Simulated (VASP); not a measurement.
```
CELL_PARAMETERS angstrom
      3.31500     0.00000     0.00000
      0.00000     3.31500     0.00000
      0.00000     0.00000     3.31500
ATOMIC_POSITIONS crystal
  In 0.50000 0.50000 0.50000
  Pd 0.00000 0.00000 0.00000
```

The base run (VASP): PBE GGA, plane waves, VASP's PBE PAW potentials (set 64). Run with 400 eV cut-off, 10×10×10 Γ-centred mesh, first-order Methfessel-Paxton smearing of 0.10 eV, potentials In_d Pd.

One setting is varied; ΔE counts from the most expensive setting. The base run took about 30 core-seconds. Times come from single runs on busy shared machines, so they are rough: good to a factor of about 2.

Pressures at a finite cut-off, here 400 eV, hold a Pulay part, which wasn't tested here.

```tsv
setting	cost over the base run	electronic steps	ΔE (meV/atom)	pressure (GPa)
KGAMMA = .FALSE., KSPACING = 0.5, KPOINTS file removed	about 1/3	12	76.0	-0.22
KGAMMA = .TRUE., KSPACING = 0.4, KPOINTS file removed	about 1/2	12	-0.5	-0.66
KGAMMA = .FALSE., KSPACING = 0.35, KPOINTS file removed	about 1/2	12	-14.6	-1.22
KGAMMA = .TRUE., KSPACING = 0.3, KPOINTS file removed	within a factor of 2	11	-7.4	-0.72
KGAMMA = .TRUE., KSPACING = 0.25, KPOINTS file removed	within a factor of 2	12	2.2	-1.29
base run	reference	12	0.0	-0.85
```

Left out are runs that failed, have no time on record or changed the cell.

The compound is PdIn in the CsCl type structure. The cell was not relaxed at this level.
